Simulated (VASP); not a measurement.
A convergence study with VASP on KNbO₃ (space group P4mm): a few settings are varied, all else stays as given below, so the limit is that of these other settings.

```xyz
5
Lattice="4.0330 0.0000 0.0000 0.0000 4.0330 0.0000 0.0000 0.0000 4.1308" Properties=species:S:1:pos:R:3 pbc="T T T"
K      2.0165     2.0165     2.1152
Nb     0.0000     0.0000     0.0616
O      2.0165     0.0000     4.0240
O      0.0000     2.0165     4.0240
O      0.0000     0.0000     1.9483
```

The numbers are results of PBE GGA, VASP's PBE PAW potentials (set 64) (plane waves; VASP 6.6.1), not measurements. The last row used: 400 eV cut-off, 6×6×6 Γ-centred mesh, Fermi-Dirac smearing of 0.010 eV, potentials K_sv Nb_sv O.

| setting | pressure (GPa) | irreducible k-points |
|---|---|---|
| NBANDS = 20 | -7.39 | 40 |
| NBANDS = 21 | -7.39 | 40 |
| NBANDS = 22 | -7.38 | 40 |
| NBANDS = 23 | -7.39 | 40 |
| NBANDS = 24 | -7.39 | 40 |
| NBANDS = 26 | -7.38 | 40 |
| NBANDS = 30 | -7.39 | 40 |
| NBANDS = 36 | -7.41 | 40 |
| NBANDS = 52 | -7.41 | 40 |

VASP warned of too few bands at NBANDS = 20.

Left out are rungs that failed or repeat a setting and relaxations that didn't move; long series are thinned to 24 rows.

The structure comes from a computed database's KNbO3 entry (space group no. 99); how it stands against other phases isn't given here. The cell was not relaxed at this level, forces remain on its atoms. The pressures include the Pulay stress of the 400 eV cut-off, which makes them too negative: they show how little the number of bands matters, not how far the cell is from its equilibrium volume.
